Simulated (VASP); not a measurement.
# LiIn (Fd-3m) in VASP: notebook, part 2 of 3

VASP 6.6.1.

### Step 3. Single point, r2SCAN+D4

POSCAR

```
LiIn
1.0
    0.0000000000      3.3289010000      3.3289010000
    3.3289010000      0.0000000000      3.3289010000
    3.3289010000      3.3289010000      0.0000000000
Li In
2 2
Direct
    0.5000000000      0.5000000000      0.5000000000
    0.7500000000      0.7500000000      0.7500000000
    0.0000000000      0.0000000000      0.0000000000
    0.2500000000      0.2500000000      0.2500000000
```

INCAR.step1

```
SYSTEM = LiIn
PREC     = Accurate       ! precision mode
ENCUT    = 520            ! plane-wave cutoff, eV
ISMEAR   = -1             ! smearing method
SIGMA    = 0.0859         ! smearing width, eV
LREAL    = .False.        ! projectors in reciprocal space
LASPH    = .True.         ! aspherical terms in the spheres
NELM     = 60             ! most SCF steps
NBANDS   = 24             ! bands
GGA      = PE             ! functional
ALGO     = Normal         ! electronic algorithm
EDIFF    = 1E-4           ! SCF threshold, eV
LWAVE    = .True.         ! write WAVECAR
LCHARG   = .False.        ! write CHGCAR
```

INCAR.step2

```
SYSTEM = LiIn
PREC     = Accurate       ! precision mode
ENCUT    = 520            ! plane-wave cutoff, eV
EDIFF    = 1E-7           ! SCF threshold, eV
ISMEAR   = -1             ! smearing method
SIGMA    = 0.0859         ! smearing width, eV
LREAL    = .False.        ! projectors in reciprocal space
LASPH    = .True.         ! aspherical terms in the spheres
NELM     = 60             ! most SCF steps
ALGO     = Normal         ! electronic algorithm
ISIF     = 2              ! what is computed and relaxed
LWAVE    = .False.        ! write WAVECAR
LCHARG   = .True.         ! write CHGCAR
METAGGA  = R2SCAN         ! meta-GGA
LMIXTAU  = .True.       
IVDW     = 13             ! dispersion correction
VDW_S6   = 1.0          
VDW_S8   = 0.6018749    
VDW_A1   = 0.51559235   
VDW_A2   = 5.77342911   
LELF     = .True.         ! ELF
LVHAR    = .True.       
NBANDS   = 24             ! bands
ISTART   = 1
```

KPOINTS

```
regular mesh
0
Gamma
  5 5 5
  0 0 0
```

Potentials or basis: VASP PAW PBE potentials, release 64 (Li_sv, In_d).

Run with:

```bash
> cat potpaw_PBE.64/Li_sv/POTCAR potpaw_PBE.64/In_d/POTCAR > POTCAR
> cp INCAR.step1 INCAR
> mpirun -np 1 vasp_std > vasp.out
> cp INCAR.step2 INCAR
> mpirun -np 1 vasp_std > vasp.out
```

OUTCAR:

```text
SYSTEM = LiIn
   PREC = Accurate
   ENCUT = 520
   EDIFF = 1E-7
   ISMEAR = -1
   LREAL = .False.
   LASPH = .True.
   NELM = 60
   ISIF = 2
   METAGGA = R2SCAN
   IVDW = 13
   ISTART = 1

 ion  position               nearest neighbor table
   1  0.500  0.500  0.500-   4 2.88   4 2.88   4 2.88   4 2.88
   2  0.750  0.750  0.750-   3 2.88   3 2.88   3 2.88   3 2.88
   3  0.000  0.000  0.000-   2 2.88   2 2.88   2 2.88   2 2.88   4 2.88   4 2.88   4 2.88   4 2.88

   4  0.250  0.250  0.250-   3 2.88   3 2.88   3 2.88   1 2.88   3 2.88   1 2.88   1 2.88   1 2.88

  LATTYP: Found a face centered cubic cell.
 ALAT       =     6.6578020000

  Lattice vectors:

 A1 = (   0.0000000000,   3.3289010000,   3.3289010000)
 A2 = (   3.3289010000,   0.0000000000,   3.3289010000)
 A3 = (   3.3289010000,   3.3289010000,   0.0000000000)

Analysis of symmetry for initial positions (statically):
=====================================================================
 Subroutine PRICEL returns:
 Original cell was already a primitive cell.

 Routine SETGRP: Setting up the symmetry group for a
 face centered cubic supercell.

 Subroutine GETGRP returns: Found 48 space group operations
 (whereof 24 operations were pure point group operations)
 out of a pool of 48 trial point group operations.

The static configuration has the point symmetry T_d .
 The point group associated with its full space group is O_h .

Analysis of symmetry for dynamics (positions and initial velocities):
=====================================================================
 Subroutine PRICEL returns:
 Original cell was already a primitive cell.

 Routine SETGRP: Setting up the symmetry group for a
 face centered cubic supercell.

 Subroutine GETGRP returns: Found 48 space group operations
 (whereof 24 operations were pure point group operations)
 out of a pool of 48 trial point group operations.

The dynamic configuration has the point symmetry T_d .
 The point group associated with its full space group is O_h .

 Subroutine INISYM returns: Found 48 space group operations
 (whereof 24 operations are pure point group operations),
 and found     1 'primitive' translations

----------------------------------------------------------------------------------------

                                     Primitive cell

  volume of cell :      73.7790

  direct lattice vectors                    reciprocal lattice vectors
     0.000000000  3.328901000  3.328901000    -0.150199721  0.150199721  0.150199721
     3.328901000  0.000000000  3.328901000     0.150199721 -0.150199721  0.150199721
     3.328901000  3.328901000  0.000000000     0.150199721  0.150199721 -0.150199721

  length of vectors
     4.707776942  4.707776942  4.707776942     0.260153547  0.260153547  0.260153547

  position of ions in fractional coordinates (direct lattice)
     0.500000000  0.500000000  0.500000000
     0.750000000  0.750000000  0.750000000
     0.000000000  0.000000000  0.000000000
     0.250000000  0.250000000  0.250000000

  ion indices of the primitive-cell ions
   primitive index   ion index
                 1           1
                 2           2
                 3           3
[... 24 lines left out ...]
 ===========================================

 Found     10 irreducible k-points:

 Following reciprocal coordinates:
            Coordinates               Weight
  0.000000  0.000000  0.000000      1.000000
  0.200000  0.000000  0.000000      8.000000
  0.400000  0.000000  0.000000      8.000000
  0.200000  0.200000  0.000000      6.000000
  0.400000  0.200000  0.000000     24.000000
 -0.400000  0.200000  0.000000     24.000000
 -0.200000  0.200000  0.000000     12.000000
  0.400000  0.400000  0.000000      6.000000
 -0.400000  0.400000  0.000000     12.000000
 -0.400000  0.400000  0.200000     24.000000
   k-points           NKPTS =     10   k-points in BZ     NKDIM =     10   number of bands    NBANDS=     24
   number of dos      NEDOS =    301   number of ions     NIONS =      4
   total plane-waves  NPLWV =  46656
   dimension x,y,z NGX =    36 NGY =   36 NGZ =   36
   dimension x,y,z NGXF=    72 NGYF=   72 NGZF=   72
   ions per type =               2   2
   NGX,Y,Z   is equivalent  to a cutoff of  12.71, 12.71, 12.71 a.u.
   NGXF,Y,Z  is equivalent  to a cutoff of  25.43, 25.43, 25.43 a.u.
 SYSTEM =  LiIn
   PREC   = accura    normal or accurate (medium, high low for compatibility)
   ISTART =      1    job   : 0-new  1-cont  2-samecut
   ICHARG =      0    charge: 1-file 2-atom 10-const
   ISPIN  =      1    spin polarized calculation?
   LNONCOLLINEAR =      F non collinear calculations
   LSORBIT =      F    spin-orbit coupling
   LASPH  =      T    aspherical Exc in radial PAW
   ENCUT  =  520.0 eV  38.22 Ry    6.18 a.u.   8.75  8.75  8.75*2*pi/ulx,y,z
   NELM   =     60;   NELMIN=  2; NELMDL=  0     # of ELM steps
   EDIFF  = 0.1E-06   stopping-criterion for ELM
   LREAL  =      F    real-space projection
   EDIFFG = 0.1E-05   stopping-criterion for IOM
   NSW    =      0    number of steps for IOM
   IBRION =     -1    ionic relax: 0-MD 1-quasi-New 2-CG
   NFREE  =      0    steps in history (QN), initial steepest desc. (CG)
   ISIF   =      2    stress and relaxation
   ISYM   =      2    0-nonsym 1-usesym 2-fastsym
   POTIM  = 0.5000    time-step for ionic-motion
   TEBEG  =    0.0;   TEEND  =   0.0 temperature during run
   PSTRESS=    0.0 pullay stress
   NELECT =      32.0000    total number of electrons
   NUPDOWN=      -1.0000    fix difference up-down
   EMIN   =  10.00;   EMAX   =-10.00  energy-range for DOS
   EFERMI =   0.00;   METHOD = LEGACY
   ISMEAR =    -1;   SIGMA  =   0.09  broadening in eV -4-tet -1-fermi 0-gaus
   EFERMI_NEDOS =   21; number of points for ismear=-14 and -15
   IALGO  =     38    algorithm
   IMIX   =      4    mixing-type and parameters
     AMIX     =   0.40;   BMIX     =  1.00
     AMIX_MAG =   1.60;   BMIX_MAG =  1.00
  volume/ion in A,a.u.               =      18.44       124.47
  Fermi-wavevector in a.u.,A,eV,Ry     =   1.239217  2.341780 20.893898  1.535658
  Thomas-Fermi vector in A             =   2.373709
   LORBIT       =      0    0 simple, 1 ext, 2 COOP (PROOUT), +10 PAW based schemes
   METAGGA = R2SCAN    functional components
   LHFCALC =     F    Hartree Fock is set to
   AEXX    =    0.0000 exact exchange contribution
   IVDW    =    13    specifies the selected vdW correction
   LEPSILON=     F    determine dielectric tensor
   LRPA    =     F    only Hartree local field effects (RPA)
 non-spin polarized calculation
  energy-cutoff  :      520.00
  volume of cell :       73.78
 maximum number of plane-waves:      1996
   NGX = 17   NGY = 17   NGZ = 17

 number of electron      32.0000036 magnetization

 Free energy of the ion-electron system (eV)
  ---------------------------------------------------
  ext. energy  EPLUGINS =         0.00000000
  ---------------------------------------------------
  free energy    TOTEN  =       -51.27136878 eV

  energy without entropy =      -51.25829342  energy(sigma->0) =      -51.26483110

 E-fermi :   7.2182     XC(G=0): -10.4737

 val. band max:        6.7148524252   @ k =   0.2000   0.0000   0.0000
 cond. band min:       7.3085662612   @ k =   0.4000   0.4000   0.0000
 fundamental gap:      0.5937138360
 Fermi energy:         7.2181681657

 k-point     1 :       0.0000    0.0000    0.0000
  band No.  band energies     occupation
      1     -42.3603      2.00000
      2     -42.3381      2.00000
      3      -8.8721      2.00000
      4      -8.8720      2.00000
      5      -8.8720      2.00000
      6      -8.8172      2.00000
[... 259 lines left out ...]
     23      14.7266      0.00000
     24      16.9201      0.00000

------------------------ aborting loop because EDIFF is reached ----------------------------------------

  DFT-D4 for vdW energy calculation

  Edisp (eV):   -0.24525

  FORCE on cell =-STRESS in cart. coord.  units (eV):
  Direction    XX          YY          ZZ          XY          YZ          ZX
  --------------------------------------------------------------------------------------
  -------------------------------------------------------------------------------------
  Total       1.14354     1.14354     1.14354     0.00000     0.00000     0.00000
  in kB      24.83309    24.83309    24.83309     0.00000     0.00000     0.00000
  external pressure =       24.83 kB  Pullay stress =        0.00 kB

 VOLUME and BASIS-vectors are now :
 -----------------------------------------------------------------------------
  energy-cutoff  :      520.00
  volume of cell :       73.78
      direct lattice vectors                 reciprocal lattice vectors
     0.000000000  3.328901000  3.328901000    -0.150199721  0.150199721  0.150199721
     3.328901000  0.000000000  3.328901000     0.150199721 -0.150199721  0.150199721
     3.328901000  3.328901000  0.000000000     0.150199721  0.150199721 -0.150199721

 POSITION                                       TOTAL-FORCE (eV/Angst)
 -----------------------------------------------------------------------------------
      3.32890      3.32890      3.32890         0.000000      0.000000      0.000000
      4.99335      4.99335      4.99335        -0.000000     -0.000000     -0.000000
      0.00000      0.00000      0.00000         0.000000      0.000000      0.000000
      1.66445      1.66445      1.66445        -0.000000     -0.000000     -0.000000
 -----------------------------------------------------------------------------------
    total drift:                                0.000000      0.000000      0.000000

  FREE ENERGIE OF THE ION-ELECTRON SYSTEM (eV)
  ---------------------------------------------------
  free  energy   TOTEN  =       -51.5166215838 eV

  energy  without entropy=      -51.5035462261  energy(sigma->0) =      -51.51008390
```

Run time: 2.2 min. Hardware: 1 thread of Intel Xeon Platinum 8259CL at 2.50GHz (Skylake/Cascade Lake), shared host; peak memory 0.22 GiB.

Results:

```
Free energy                : -51.5166 eV
Band gap on the k mesh     : zero (bands 16 and 17 overlap by 0.47 eV)
Dispersion energy per atom : -0.061 eV
```

Levels at points of the mesh, in eV from the Fermi level:
| k point | band 14 | band 15 | band 16 | band 17 | band 18 | band 19 |
| --- | --- | --- | --- | --- | --- | --- |
| (0.00, 0.00, 0.00) | 0.56 | 0.56 | 0.56 | 0.93 | 0.93 | 0.93 |

Caveat: the cutoff is under 1.25 times the usual one of these potentials, so pressure, stress and relaxed cells hold a basis-set (Pulay) error; the PAW data sets were made with another functional, which shifts forces and pressure a little; spin-orbit coupling is left out, which moves the levels of the heavy elements.

### Step 4. Single point, r2SCAN, collinear spin

POSCAR is that of step 3.

INCAR.step1

```
SYSTEM = LiIn
ALGO = Normal ; EDIFF = 1E-4
ENCUT = 520 ; GGA = PE
ISMEAR = 1 ; ISPIN = 2
LASPH = .True. ; LCHARG = .False.
LREAL = .False. ; LWAVE = .True.
MAGMOM = 2 3 3 3 ; NBANDS = 28
NELM = 150 ; PREC = Accurate
SIGMA = 0.15
```

INCAR.step2

```
SYSTEM = LiIn
ALGO = Normal ; EDIFF = 1E-7
ENCUT = 520 ; ISIF = 2
ISMEAR = 1 ; ISPIN = 2
ISTART = 1 ; LASPH = .True.
LCHARG = .False. ; LMIXTAU = .True.
LORBIT = 11 ; LREAL = .False.
LWAVE = .False. ; MAGMOM = 2 3 3 3
METAGGA = R2SCAN ; NBANDS = 28
NELM = 150 ; PREC = Accurate
SIGMA = 0.15
```

KPOINTS

```
k-points
0
Gamma
  5 5 5
  0 0 0
```

Run with:

```bash
> cat potpaw_PBE.64/Li_sv/POTCAR potpaw_PBE.64/In_d/POTCAR > POTCAR
> cp INCAR.step1 INCAR
> mpirun -np 1 vasp_std > vasp.out
> cp INCAR.step2 INCAR
> mpirun -np 1 vasp_std > vasp.out
```

It took 3.4 min on 1 thread of Intel Xeon Platinum 8259CL at 2.50GHz (Skylake/Cascade Lake), shared host; peak memory 0.27 GiB.

It converged, with:

| Property | Result |
| --- | --- |
| Free energy | -51.2635 eV |
| Band gap on the k mesh | zero (filled and empty bands overlap) |
| Net moment | 0.00 μB per cell |
| Valence electrons inside the program's atomic spheres | Li 2.03; In 11.59 |

Levels at points of the mesh, in eV from the Fermi level:
Spin up:
```csv
k point,band 14,band 15,band 16,band 17,band 18,band 19
"(0.00, 0.00, 0.00)",0.48,0.48,0.48,0.85,0.85,0.85
```
Spin down:
```
           k point  band 13  band 14  band 15  band 16  band 17  band 18  band 19  band 20
(0.00, 0.00, 0.00)   -10.37     0.48     0.48     0.48     0.85     0.85     0.85     1.17
```

Caveat: the cutoff is under 1.25 times the usual one of these potentials, so pressure, stress and relaxed cells hold a basis-set (Pulay) error; the PAW data sets were made with another functional, which shifts forces and pressure a little; spin-orbit coupling is left out, which moves the levels of the heavy elements.

(Part 2 of 3 ends here.)
